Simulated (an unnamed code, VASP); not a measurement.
**Cross-check of SnSe2 between VASP and the unnamed code**

Aim: how closely do two programs agree when they are given the same cell, functional and k mesh? The cell is taken from a series of runs on this material, whose earlier steps may have relaxed, scaled, displaced or heated it; both programs get it as it stands.

Calculated with the unnamed code; plane waves, with VASP 6.6.1 beside it; PBE.

## (1) Set-up

The cell holds 9 atoms: 3 Sn and 6 Se. Cell: a = 3.794 Å, b = 10.038 Å, c = 30.460 Å, α = 90.0°, β = 90.0°, γ = 79.1°. It derives from SnSe2. Vacuum lies along c.

Structure file:

```
Sn Se
1.0
     3.79419    0.00000    0.00000
     1.89710    9.85761    0.00000
     0.00000    0.00000   30.46000
Sn Se
3 6
Direct
  0.88889 0.22222 0.32830
  0.22222 0.55556 0.32830
  0.55556 0.88889 0.32830
  0.32584 0.11111 0.38495
  0.79385 0.44444 0.38495
  0.21364 0.77778 0.38495
  0.56305 0.11111 0.27165
  0.76170 0.44444 0.27165
  0.00858 0.77778 0.27165
```

## (2) VASP: single point, PBE

A single point takes one fixed geometry, so differences don't come from the geometry; what else differs is listed under the comparison.

Lines of VASP's logs that name or quote its potential files are left out.

File INCAR:

```
SYSTEM = SnSe2
PREC = Accurate
ENCUT = 400
EDIFF = 1E-06
NELM = 120
ISMEAR = 0
SIGMA = 0.1
LREAL = .FALSE.
ALGO = Normal
GGA = PE
NBANDS = 48
LORBIT = 11
LWAVE = .FALSE.
LCHARG = .FALSE.
ISIF = 2
LDIPOL = .TRUE.
IDIPOL = 3
DIPOL = 0.5 0.5 0.328
LVHAR = .TRUE.
LASPH = .TRUE.
GGA_COMPAT = .FALSE.
EFERMI = MIDGAP
NELMDL = -8
KPAR = 2
```

File POSCAR:

```
SnSe2
1.0
    3.7941949000      0.0000000000      0.0000000000
    1.8970974500      9.8576075110      0.0000000000
    0.0000000000      0.0000000000     30.4600000000
Sn Se
3 6
Direct
    0.8888888889      0.2222222222      0.3282994091
    0.2222222222      0.5555555556      0.3282994091
    0.5555555556      0.8888888889      0.3282994091
    0.3258422082      0.1111111111      0.3849452770
    0.7938520420      0.4444444444      0.3849452770
    0.2136396662      0.7777777778      0.3849452770
    0.5630466807      0.1111111111      0.2716535412
    0.7617035136      0.4444444444      0.2716535412
    0.0085825560      0.7777777778      0.2716535412
```

File KPOINTS:

```
Automatic mesh
0
Gamma
10 10 1
0 0 0
```

The projector-augmented-wave data sets are Sn_d and Se (PBE family, release 64).

Launch:

```console
$ mpirun -np 2 vasp_std
```

Numbers of over 12 decimals in the logs are rounded to 6 here.

What it wrote:

```text
[banner, memory and clock lines left out]
running    2 mpi-ranks, on    1 nodes
 distrk:  each k-point on    1 cores,    2 groups
 distr:  one band on    1 cores,    1 groups

 POSCAR found type information on POSCAR SnSe
 POSCAR found :  2 types and       9 ions
 LDA part: xc-table for (Slater+PW92), standard interpolation
 POSCAR, INCAR and KPOINTS ok, starting setup
 FFT: planning ... GRIDC
 FFT: planning ... GRID_SOFT
 FFT: planning ... GRID
 WAVECAR not read
 entering main loop
       N       E                     dE             d eps       ncg     rms          rms(c)
DAV:   1     0.594493566859E+03    0.59449E+03   -0.26975E+04  3624   0.100E+03
DAV:   2     0.530991206080E+02   -0.54139E+03   -0.53163E+03  4128   0.248E+02
DAV:   3    -0.302114658333E+02   -0.83311E+02   -0.82481E+02  3640   0.113E+02
DAV:   4    -0.340475788054E+02   -0.38361E+01   -0.38141E+01  3616   0.288E+01
DAV:   5    -0.341607961669E+02   -0.11322E+00   -0.11313E+00  3896   0.463E+00
DAV:   6    -0.341645591578E+02   -0.37630E-02   -0.37623E-02  4088   0.863E-01
DAV:   7    -0.341647050005E+02   -0.14584E-03   -0.14583E-03  4328   0.150E-01
DAV:   8    -0.341647081302E+02   -0.31297E-05   -0.31291E-05  4328   0.214E-02    0.844E+00
DAV:   9    -0.331059954943E+02    0.10587E+01   -0.18474E+00  4056   0.102E+01    0.539E+00
DAV:  10    -0.330252489456E+02    0.80747E-01   -0.82944E-01  3840   0.388E+00    0.976E-01
DAV:  11    -0.330181764214E+02    0.70725E-02   -0.76518E-02  4024   0.199E+00    0.537E-01
DAV:  12    -0.330187341935E+02   -0.55777E-03   -0.76631E-03  3680   0.410E-01    0.158E-01
DAV:  13    -0.330187748259E+02   -0.40632E-04   -0.72407E-04  3992   0.201E-01    0.722E-02
DAV:  14    -0.330188539511E+02   -0.79125E-04   -0.36186E-04  3696   0.814E-02    0.224E-02
[...]
DAV:  20    -0.330194090079E+02   -0.36023E-04   -0.11520E-06  2528   0.346E-03    0.106E-03
DAV:  21    -0.330194229574E+02   -0.13949E-04   -0.19524E-07  2240   0.205E-03    0.588E-04
DAV:  22    -0.330194369339E+02   -0.13976E-04   -0.24594E-07  2248   0.172E-03    0.482E-04
DAV:  23    -0.330194421687E+02   -0.52349E-05   -0.10821E-07  2224   0.126E-03    0.517E-04
DAV:  24    -0.330194457750E+02   -0.36063E-05   -0.71872E-08  2208   0.938E-04    0.157E-04
DAV:  25    -0.330194476414E+02   -0.18664E-05   -0.42043E-08  2208   0.772E-04    0.142E-04
DAV:  26    -0.330194487073E+02   -0.10659E-05   -0.13077E-08  2144   0.652E-04    0.712E-05
DAV:  27    -0.330194496606E+02   -0.95332E-06   -0.16679E-08  2160   0.442E-04
   1 F= -.33019450E+02 E0= -.33019089E+02  d E =-.721172E-03
```

Parts of OUTCAR (step 2):

```text
ion  position               nearest neighbor table
   1  0.889  0.222  0.328-   7 2.50   4 2.50   8 2.79   5 2.79   7 3.11   4 3.11
   2  0.222  0.556  0.328-   8 2.75   5 2.75   9 2.82   6 2.82   8 2.83   5 2.83
   3  0.556  0.889  0.328-   9 2.54   6 2.54   7 2.82   4 2.82   6 3.07   9 3.07
   4  0.326  0.111  0.385-   1 2.50   3 2.82   1 3.11
   5  0.794  0.444  0.385-   2 2.75   1 2.79   2 2.83
   6  0.214  0.778  0.385-   3 2.54   2 2.82   3 3.07
   7  0.563  0.111  0.272-   1 2.50   3 2.82   1 3.11
   8  0.762  0.444  0.272-   2 2.75   1 2.79   2 2.83
   9  0.009  0.778  0.272-   3 2.54   2 2.82   3 3.07

  LATTYP: Found a base centered orthorhombic cell.
 ALAT       =     3.7941949000
 B/A-ratio  =     5.1961524227
 C/A-ratio  =     8.0280535931

 Subroutine GETGRP returns: Found  2 space group operations
 (whereof  1 operations were pure point group operations)

The static configuration has the point symmetry C_1 .
 The point group associated with its full space group is C_2 .

 Found     31 irreducible k-points:

   k-points           NKPTS =     31   k-points in BZ     NKDIM =     31   number of bands    NBANDS=     48

   dimension x,y,z NGX =    28 NGY =   70 NGZ =  200
   dimension x,y,z NGXF=    56 NGYF=  140 NGZF=  400

   ENCUT  =  400.0 eV  29.40 Ry    5.42 a.u.   6.19 16.37 49.67*2*pi/ulx,y,z

   NELECT =      78.0000    total number of electrons

 k-points in reciprocal lattice and weights: Automatic mesh
   0.00000000  0.00000000  0.00000000       0.010
   0.10000000 -0.00000000  0.00000000       0.040
   0.20000000 -0.00000000  0.00000000       0.040
   0.30000000 -0.00000000  0.00000000       0.040
   0.40000000 -0.00000000  0.00000000       0.040
   0.50000000  0.00000000  0.00000000       0.020
   0.00000000  0.10000000  0.00000000       0.020
   0.20000000  0.10000000  0.00000000       0.020
   0.30000000  0.10000000  0.00000000       0.040
[...]
-0.10000000  0.40000000  0.00000000       0.040
   0.00000000  0.50000000  0.00000000       0.010

 dipolmoment           0.000000      0.000000     -0.000000 electrons x Angstroem

 average (electrostatic) potential at core
       1-110.8487       2-110.7661       3-110.8592       4 -61.3779       5 -61.2875
       6 -61.3926       7 -61.3779       8 -61.2875       9 -61.3925

 E-fermi :  -3.2081

 k-point     1 :       0.0000    0.0000    0.0000
  band No.  band energies     occupation
    ...
     35      -4.1807      2.00000
     36      -4.0034      2.00000
     37      -3.8744      2.00000
     38      -3.6675      2.00000
     39      -3.3090      1.84631
     40      -2.9280      0.00007
     41      -2.5344      0.00000
     42      -2.3343      0.00000
     43      -0.9697      0.00000
     44      -0.6555      0.00000
    ...

 k-point     2 :       0.1000   -0.0000    0.0000
  band No.  band energies     occupation
    ...
     35      -4.1964      2.00000
     36      -4.1483      2.00000
     37      -4.0804      2.00000
     38      -3.9406      2.00000
     39      -3.3894      1.98965
     40      -2.5712      0.00000
     41      -2.3923      0.00000
     42      -2.2020      0.00000
     43      -0.6429      0.00000
     44      -0.4153      0.00000
    ...

 k-point     3 :       0.2000   -0.0000    0.0000
  band No.  band energies     occupation
    ...
     35      -4.5051      2.00000
     36      -4.4328      2.00000
     37      -4.2382      2.00000
     38      -4.1032      2.00000
     39      -3.5973      2.00000
     40      -2.4548      0.00000
     41      -2.1940      0.00000
     42      -2.0071      0.00000
     43      -0.5742      0.00000
     44      -0.4335      0.00000
    ...

  Total        3.6147959      2.6799268      1.1020666      0.0000000      0.0000000      0.7779362
  in kB        5.0836226      3.7688813      1.5498775      0.0000000      0.0000000      1.0940408
  external PRESSURE =       3.4674605 kB  Pullay stress =       0.0000000 kB

  energy-cutoff  :      400.00
  volume of cell :     1139.26
      direct lattice vectors                 reciprocal lattice vectors
     3.794194900  0.000000000  0.000000000     0.263560525 -0.050722247  0.000000000
     1.897097450  9.857607511  0.000000000     0.000000000  0.101444493  0.000000000
     0.000000000  0.000000000 30.460000000     0.000000000  0.000000000  0.032829941

 POSITION                                       TOTAL-FORCE (eV/Angst)
 -----------------------------------------------------------------------------------
      3.79419      2.19058     10.00000        -0.000000      0.995793      0.000000
      1.89710      5.47645     10.00000         0.000000      0.024625      0.000000
      3.79419      8.76232     10.00000        -0.000000      0.685575      0.000000
      1.44710      1.09529     11.72543         0.752031     -0.400743      0.267241
      3.85518      4.38116     11.72543         0.012593     -0.068296      0.001124
      2.28611      7.66703     11.72543        -0.539072     -0.383957      0.076331
      2.34710      1.09529      8.27457        -0.752031     -0.400743     -0.267241
      3.73321      4.38116      8.27457        -0.012593     -0.068296     -0.001124
      1.50808      7.66703      8.27457         0.539072     -0.383957     -0.076331
 -----------------------------------------------------------------------------------
    total drift:                                0.000018      0.000210     -0.000154

  FREE ENERGIE OF THE ION-ELECTRON SYSTEM (eV)
  ---------------------------------------------------
  free  energy   TOTEN  =       -33.0194496606 eV

  energy  without entropy=      -33.0187284889  energy(sigma->0) =      -33.01908907

 vacuum level on the upper side and lower side of the slab         2.059         2.059

 total charge
# of ion       s       p       d       tot
------------------------------------------
    1        1.100   1.015  10.078  12.192
    2        1.095   0.936  10.057  12.089
    3        1.105   0.979  10.071  12.155
    4        1.490   2.286   0.027   3.804
    5        1.489   2.272   0.023   3.785
    6        1.491   2.279   0.027   3.796
    7        1.490   2.286   0.027   3.804
    8        1.489   2.272   0.023   3.785
    9        1.491   2.279   0.027   3.796
--------------------------------------------------
tot         12.241  16.604  30.360  59.205

[... 3 further parts left out ...]
```

The run ends at a pressure of 0.35 GPa, with forces up to 1.00 eV/Å.

## (3) the unnamed code: single point, PBE

The unnamed code runs on its PAW soft_1 files.

The same cell, functional, mesh and smearing now go to the unnamed code, which takes its cutoff from its data sets.

File input.yaml:

```yaml
crystal:
  lattice:
    - [3.7941949, 0.0, 0.0]
    - [1.89709745, 9.857607511, 0.0]
    - [0.0, 0.0, 30.46]
  atoms:
    - { symbol: Sn, position: [0.8888888889, 0.2222222222, 0.3282994091] }
    - { symbol: Sn, position: [0.2222222222, 0.5555555556, 0.3282994091] }
    - { symbol: Sn, position: [0.5555555556, 0.8888888889, 0.3282994091] }
    - { symbol: Se, position: [0.3258422082, 0.1111111111, 0.384945277] }
    - { symbol: Se, position: [0.793852042, 0.4444444444, 0.384945277] }
    - { symbol: Se, position: [0.2136396662, 0.7777777778, 0.384945277] }
    - { symbol: Se, position: [0.5630466807, 0.1111111111, 0.2716535412] }
    - { symbol: Se, position: [0.7617035135, 0.4444444444, 0.2716535412] }
    - { symbol: Se, position: [0.008582556, 0.7777777778, 0.2716535412] }
  periodic: [true, true, false]
kpoints:
  mp_grid: { grid: [10, 10, 1] }
hamiltonian:
  xc: pbe
  pseudopotentials: { kind: paw, paw: { folder: soft_1 } }
scf:
  occupations: { method: gaussian, width: 0.1 }
output:
  forces: true
  stress: true
  eigenvalues: true
```

Launch:

```console
$ dft run input.yaml --threads 4 --pin off --max-ram 16384MiB --backend cpu --events-out ev --progress --plain --runs-dir out
```

What it wrote:

```text
Engine: dft, aarch64-unknown-linux-gnu
Pseudopotentials: kind: paw
Pseudopotential: Sn, paw, valence charge 14, recommended cutoff 420 eV (normal), soft_1/Sn.paw
Pseudopotential: Se, paw, valence charge 16, recommended cutoff 420 eV (normal), soft_1/Se.paw
Functional definition: PBE
  parameter kappa = 0.804
  parameter beta = 0.066725
  exchange = pbe_x(kappa = kappa, mu = beta*pi^2/3)
  correlation = pbe_c(beta = beta)
Crystal: 9 atoms, lattice volume = 1139.255 Å³
Basis set: ecut = 420 eV, 22335 PW (Γ), exchange–correlation on 54×144×432 points (8 copies of the dense FFT grid, shifted against one another)
Bands: 83, of which v1, the nominal top of the filled ones, is band 69 counted from 1 (68 counted from 0)
Symmetry: 2 space group operations
Space group: C2 (ITA 5), of the structure as read, at distance tolerance 1.0e-4 Å
k-points: 31 of 100 (time reversal used)
Non-local potential: Sn, projectors of the file, l = 0: 2, l = 1: 2, l = 2: 2, l = 3: 1
Non-local potential: Se, projectors of the file, l = 0: 2, l = 1: 2, l = 2: 3, l = 3: 1
PAW form: soft (Blöchl's): semilocal exchange-correlation on the pseudo side does not see the compensation charge
PAW one-centre angular grid: Sn, 590 points (default); XC on 64 Gauss nodes
PAW one-centre angular grid: Se, 590 points (default); XC on 64 Gauss nodes
Initial density: superposition of atomic densities (neutral atoms: chi_scale 0, normalization atom)
Initial wavefunctions: pseudopotential atomic-orbital guess
Functional: x = pbe(κ = 0.804, μ = 0.219515), c = pbe(β = 0.066725)
iter 1 solved again at ethr=2.99e-3 eV; its pass at ethr=3.10e-3 eV (dr2=4.13e0 eV) is discarded
SCF iter   1: F=—  HF=-50889.045420 eV  |F-HF|=—  |Δ(HF+E_count)|=         —  Δρ=1.42e-2  dr2=4.15e0  ethr=2.99e-3  ⟨swp⟩=2.3  Hψ=15376  notcnv=0
preconditioner: auto → Resta (q_TF=auto, 1.919 Å⁻¹)  ε∞=1.7  [insulator: Δε(μ)=0.561 eV  Ē_g=9.388 eV  σ=0.100 eV  W_gap=1.00  n_scr=120 (ndim 8)  ℏωp=7.6 eV  f_vac=0.762  D(μ)=0.00/eV (n_scr^D=0)  ε∞_Penn≈1.7  vacuum switching on, ρ_ref=6.4e-3 e/Å³]
SCF iter   2: F=—  HF=-50887.999137 eV  |F-HF|=—  |Δ(HF+E_count)|=    1.05e0  Δρ=6.02e-3  dr2=6.43e-1  ethr=2.99e-3  ⟨swp⟩=4.7  Hψ=5195  notcnv=0  defer=9
SCF iter   3: F=—  HF=-50887.890201 eV  |F-HF|=—  |Δ(HF+E_count)|=   1.09e-1  Δρ=3.26e-3  dr2=1.36e-1  ethr=4.66e-4  ⟨swp⟩=3.0  Hψ=4472  notcnv=0  defer=224
SCF iter   4: F=—  HF=-50887.874890 eV  |F-HF|=—  |Δ(HF+E_count)|=   1.53e-2  Δρ=8.69e-4  dr2=7.74e-3  ethr=9.87e-5  ⟨swp⟩=3.0  Hψ=3460  notcnv=0  defer=224
SCF iter   5: F=—  HF=-50887.875532 eV  |F-HF|=—  |Δ(HF+E_count)|=   6.42e-4  Δρ=2.13e-4  dr2=2.03e-3  ethr=5.61e-6  ⟨swp⟩=3.0  Hψ=4092  notcnv=0  defer=224
SCF iter   6: F=—  HF=-50887.875310 eV  |F-HF|=—  |Δ(HF+E_count)|=   2.22e-4  Δρ=9.90e-5  dr2=2.00e-4  ethr=1.47e-6  ⟨swp⟩=2.4  Hψ=2975  notcnv=0  defer=224
SCF iter   7: F=—  HF=-50887.875341 eV  |F-HF|=—  |Δ(HF+E_count)|=   3.13e-5  Δρ=4.79e-5  dr2=1.60e-5  ethr=1.45e-7  ⟨swp⟩=3.8  Hψ=5202  notcnv=0  defer=224
SCF iter   8: F=—  HF=-50887.875414 eV  |F-HF|=—  |Δ(HF+E_count)|=   7.26e-5  Δρ=1.55e-5  dr2=5.26e-6  ethr=1.16e-8  ⟨swp⟩=3.0  Hψ=4244  notcnv=0  defer=224
SCF iter   9: F=—  HF=-50887.875413 eV  |F-HF|=—  |Δ(HF+E_count)|=   8.86e-7  Δρ=4.77e-6  dr2=5.64e-7  ethr=3.81e-9  ⟨swp⟩=2.7  Hψ=3960  notcnv=0  defer=224
SCF iter  10: F=—  HF=-50887.875413 eV  |F-HF|=—  |Δ(HF+E_count)|=   9.94e-8  Δρ=1.96e-6  dr2=1.04e-7  ethr=7.25e-11  ⟨swp⟩=23.4  Hψ=16286  notcnv=0
SCF iter  11: F=-50887.875413 eV  HF=-50887.875413 eV  |F-HF|=1.35e-8  |Δ(HF+E_count)|=   4.61e-9  Δρ=9.78e-7  dr2=9.90e-9  ethr=7.25e-11  ⟨swp⟩=5.6  Hψ=8423  notcnv=0
SCF 1 converged in 11 iterations: F = -50887.875413 eV  dr2 = 9.90e-9
  greatest PAW one-centre occupation: 1.000 electrons in one spin orbital (limit 2), on the Se atom at site 6 (counted from 0), in its partial waves of l = 2
SCF converged after 11 iterations
Free energy (F): -50887.875413 eV
Harris-Foulkes:  -50887.875413 eV  (|F-HF|=1.35e-8)
Internal energy: -50887.874693 eV  (E = F + TS)
E sigma→0 (E₀):  -50887.875053 eV
Entropy (-TS):   -0.000720 eV (-0.080 meV/atom)
Fermi energy:    -5.266902 eV
--- Per-component energies (eV) ---
  E_band       = -4499.763018
  E_kinetic    = 1165.563947
  E_local      = -289928.728589  (includes V_loc(G=0)·N_el)
  E_nonlocal   = -1690.391987
  E_hartree    = 144419.506115
  E_xc         = -883.996492
  E_vxc        = -777.534719  (∫ρ·V_xc dr)
  E_paw        = -25893.971266  (= ΣΔE_a)
  E_vpaw       = -2107.687265  (= ΣTr[D̂ρ^β])
  E_aug_tail   = -0.001308  (compensation charges beyond the density's cutoff)
  E_ewald      = 121924.144888
  E_smearing   = -0.000720  (= −TS)
  E_closure    = -0.000000  (closes the sum)
  Σ components = -50887.875413   (vs F -50887.875413, Δ=0.00e0)
--- Forces (eV/Å), atoms counted from 1 ---
  atom   1  Sn    -0.00000000     0.99765993     0.00000000
  atom   2  Sn    -0.00000000     0.02239027     0.00000000
  atom   3  Sn    -0.00000000     0.68665108     0.00000000
  atom   4  Se     0.75094883    -0.40153287     0.25383568
  atom   5  Se     0.01189249    -0.06828472    -0.01342417
  atom   6  Se    -0.53836955    -0.38353251     0.06307797
  atom   7  Se    -0.75094883    -0.40153287    -0.25383568
  atom   8  Se    -0.01189249    -0.06828472     0.01342417
  atom   9  Se     0.53836955    -0.38353251    -0.06307797
  max |Σ_I F_I| component: 1.09e-6 eV/Å
--- 2D stress c σ (N/m, compression-positive) ---
        1.546231       0.000000       0.000000
        0.000000       1.142884       0.000000
        0.000000       0.000000       0.000000
  P = ½ c Tr σ = 1.3446 N/m
--- Band table (eV; the first three rows and the last of 31) ---
  k-point 0: bands = [... 65 lower, -6.0607, -5.9326, -5.7254, -5.3679, -4.9830, -4.5927, -4.3942, -3.0242, ... 10 higher]
  k-point 1: bands = [... 65 lower, -6.1076, -5.9279, -5.7607, -5.4479, -4.9230, -4.6322, -4.2963, -2.9880, ... 10 higher]
  k-point 2: bands = [... 65 lower, -6.1876, -5.9177, -5.7952, -5.6562, -4.9511, -4.5190, -4.1409, -2.9029, ... 10 higher]
  k-point 30: bands = [... 65 lower, -6.5458, -6.4630, -6.3915, -6.0077, -5.0387, -4.7552, -4.4011, -3.1269, ... 10 higher]
  ° read free of the cell's end (the report's vacuum.weakly_bound_levels)
```

Wall time 1.9 min (4 threads of Arm Neoverse V1, shared host); peak memory 3 GiB.

Reading the cycles: dr2 is the Hartree energy of the density residual (eV), the measure of convergence; HF is the Harris–Foulkes estimate of the energy, which meets the free energy F at convergence.

## (4) Differences

Known differences besides the potentials themselves: the unnamed code cuts the interaction across the vacuum, VASP repeats the sheet with a dipole correction (LDIPOL); the data sets hold 138 valence electrons in the unnamed code (on its PAW soft_1 files) and 78 in VASP; the cutoff is 420 eV in the unnamed code and 400 eV in VASP. Total energies have different zeros and are not compared.

Both answers:

| quantity | unnamed code | VASP | difference |
| --- | --- | --- | --- |
| gap on the k mesh (eV) | 0.223 | 0.223 | 0.000 |

Forces (eV/Å; atoms numbered as in POSCAR):

| atom | unnamed code x, y, z | VASP x, y, z |
| --- | --- | --- |
| Sn1 | 0.000, 0.998, 0.000 | 0.000, 0.996, 0.000 |
| Sn2 | 0.000, 0.022, 0.000 | 0.000, 0.025, 0.000 |
| Sn3 | 0.000, 0.687, 0.000 | 0.000, 0.686, 0.000 |
| Se4 | 0.751, -0.402, 0.254 | 0.752, -0.401, 0.267 |
| Se5 | 0.012, -0.068, -0.013 | 0.013, -0.068, 0.001 |
| Se6 | -0.538, -0.384, 0.063 | -0.539, -0.384, 0.076 |
| Se7 | -0.751, -0.402, -0.254 | -0.752, -0.401, -0.267 |
| Se8 | -0.012, -0.068, 0.013 | -0.013, -0.068, -0.001 |
| Se9 | 0.538, -0.384, -0.063 | 0.539, -0.384, -0.076 |

The forces differ by 6.5 meV/Å r.m.s., which is 1.7 % of the r.m.s. force of 0.383 eV/Å (both taken over all components). A gap on the mesh is an upper bound, since the band edges may lie between its points. Where the cell holds vacuum, a pressure given here is an average over it and none of the material.

## (5) Outcome

```
r.m.s. force difference (single point, PBE) : 1.7 % of the r.m.s. force
```

In words: The r.m.s. force difference is 1.7 % of the r.m.s. force (single point, PBE), within the 3 % picked in this series as the mark of a large difference. The data sets hold unlike numbers of valence electrons (138 in the unnamed code and 78 in VASP), so part of the differences may come from the potentials. How closely two codes agree says nothing of how well the functional describes the real material.

[Lines on the potential files, build, host, timing and source positions are cut from VASP's logs without a mark.]

[Logs are printed without paths, hosts, clocks, repeated set-up lines and the standing remarks that a program may print on its own settings, such as how far it seeks lower states.]

[Hosts, paths, dates, database ids (printed as entryN), source tags and the programs' standing remarks are cut or masked in the printed files.]

[VASP runs that did not converge can be left out without a line of their own.]
